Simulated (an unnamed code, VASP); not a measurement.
**Ta4Rh: VASP beside the unnamed code**

Contents of INCAR:

```
  ALGO = Fast
  EDIFF = 1E-7
  EDIFFG = -0.04
  ENCUT = 600
  GGA = PE
  IBRION = 2
  ISIF = 3
  ISMEAR = 0
  LASPH = True
  LCHARG = False
  LREAL = False
  LWAVE = False
  NELM = 80
  NSW = 90
  PREC = Accurate
  SIGMA = 0.1
```

Contents of KPOINTS:

```
k-points
0
Gamma
  4 4 4
```

File POSCAR:

```
Ta4Rh
1.0
    4.3423367500      0.0000000000      0.0000000000
    0.0000000000      4.3423367500      0.0000000000
    0.0000000000      0.0000000000      4.3423367500
Ta Rh
4 1
Direct
    0.0000000000      0.0000000000      0.0000000000
    0.5000000000      0.5000000000      0.0000000000
    0.5000000000      0.0000000000      0.5000000000
    0.0000000000      0.5000000000      0.5000000000
    0.5000000000      0.5000000000      0.5000000000
```

Input for the unnamed code:

```yaml
crystal:
  lattice:
    - [4.34233675, 0.0, 0.0]
    - [0.0, 4.34233675, 0.0]
    - [0.0, 0.0, 4.34233675]
  atoms:
    - { symbol: Ta, position: [0.0, 0.0, 0.0] }
    - { symbol: Ta, position: [0.5, 0.5, 0.0] }
    - { symbol: Ta, position: [0.5, 0.0, 0.5] }
    - { symbol: Ta, position: [0.0, 0.5, 0.5] }
    - { symbol: Rh, position: [0.5, 0.5, 0.5] }
basis:
  ecutwfc: 420
kpoints:
  mp_grid: { grid: [4, 4, 4] }
hamiltonian:
  xc: pbe
scf:
  occupations: { method: gaussian, width: 0.1 }
  lower_state_search: "off"
output:
  forces: true
  stress: true
  eigenvalues: true
relax:
  adjacent_minimum: "off"
  f_tol: 0.04
  max_steps: 70
  cell: { stress_tol: 0.4 }
```

Change from the starting cell: species swapped into the Ni4N type (Pm-3m, No. 221).

Alike in both runs: task relaxation of cell and atoms; functional PBE; k mesh 4 × 4 × 4; occupations gaussian, width 0.1 eV; no spin polarisation.

|  | VASP | unnamed code |
| --- | --- | --- |
| version | VASP 6.6.1 | unnamed code |
| potentials or method | VASP PAW PBE potentials, release 64 (Ta_pv, Rh_pv) | scalar-relativistic, plane waves, PAW |
| plane-wave cutoff (eV) | 600 | 420 |
| valence electrons in the cell | 59 | 69 |

```tsv
	VASP	unnamed code	unnamed code less VASP
gap on the k mesh at the Fermi level, each at its own relaxed structure (eV)	none	none	-
relaxed volume (Å³/atom)	21.63	21.56	-0.070
relaxed cell length with the largest relative difference (Å)	4.765	4.760	-0.0051
energy change over the relaxation (meV/atom)	-997	-980	+16.2
```

A gap of «none» marks a metal or a gap that the smearing closes. The two sets of potentials don't hold the same shells in valence.

Caveats: the k mesh is coarse (spacing up to 0.36 Å⁻¹), so the values aren't converged; the volume moved by over 15 % (VASP). Spin-orbit coupling is left out, which matters for the levels of Ta.

Time and hardware:

- unnamed code: 32 s of wall time on 1 thread of an Intel Xeon at 2.5 GHz (Skylake/Cascade Lake), started by `dft run input.yaml --threads 1 --pin off --max-ram 2560MiB --backend cpu --events-out ev --progress --plain --runs-dir out`.

Each run was timed once on a shared host, so it is rough. The unnamed code's time covers its whole relaxation, of 6 steps. The unnamed code was a development build.
